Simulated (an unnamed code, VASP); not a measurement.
**GdSeBr: VASP beside the unnamed code**

```xyz
3
Lattice="4.0785 0.0000 0.0000 -2.0393 3.6042 0.0000 0.0000 0.0000 32.0000" Properties=species:S:1:pos:R:3 pbc="T T T"
Gd    0.0000    0.0040   16.1410
Se    0.0000    2.3887   17.5608
Br    2.0393    1.2114   14.2981
```

Change from the starting cell: strain along x -0.020, atoms relaxed.

Alike in both runs: functional PBE; dispersion D3(BJ); k mesh 6 × 6 × 1; occupations gaussian, width 0.02 eV; collinear spin; Hubbard terms Gd f U = 6.0 eV.

The unnamed code relaxed the structure, and its values are those at the end. VASP's run is a single point on that final structure, the one shown.

|  | VASP | unnamed code |
| --- | --- | --- |
| version | VASP 6.6.1 | unnamed code |
| potentials or method | VASP PAW PBE potentials, release 64 (Gd, Se, Br) | scalar-relativistic, plane waves, PAW |
| plane-wave cutoff (eV) | 520 | 420 |
| valence electrons in the cell | 31 | 41 |

```tsv
	VASP	unnamed code	unnamed code less VASP
gap on the k mesh at the Fermi level (eV)	2.74	2.70	-0.043
least direct gap on the mesh (eV)	2.86	2.84	-0.019
rms of the force components (eV/Å)	0.007	0.005	-0.0017
net moment per atom (μB)	2.33	2.33	0.000
size of the moment on the site where the two differ most (μB)	6.87	6.99	+0.123
```

Site moments also hang on the region over which each program counts them. The programs project onto different local orbitals, so the same U acts differently. The two sets of potentials don't hold the same shells in valence. The unnamed code warned: «stress_scf_threshold_loose».

Caveats: spin-orbit coupling is left out, which moves the levels of the heavy elements. The state reached can hang on the start; a lower one may exist.

Run times:

|  | VASP | unnamed code |
| --- | --- | --- |
| wall time | not given | 59 s |
| run on | 1 core | 4 threads |
| processor | AMD EPYC 9R45 (Zen 5) | Arm Neoverse V1 |
| launch command | `mpirun -np 1 vasp_std > vasp.out` | `dft run input.yaml --threads 4 --pin off --max-ram 10240MiB --backend cpu --events-out ev --progress --plain --runs-dir out` |

Each run was timed once on a host shared with other jobs, which can slow it. The unnamed code's time covers its whole relaxation, of 3 steps. The unnamed code was a development build. These times show the scale of the cost.
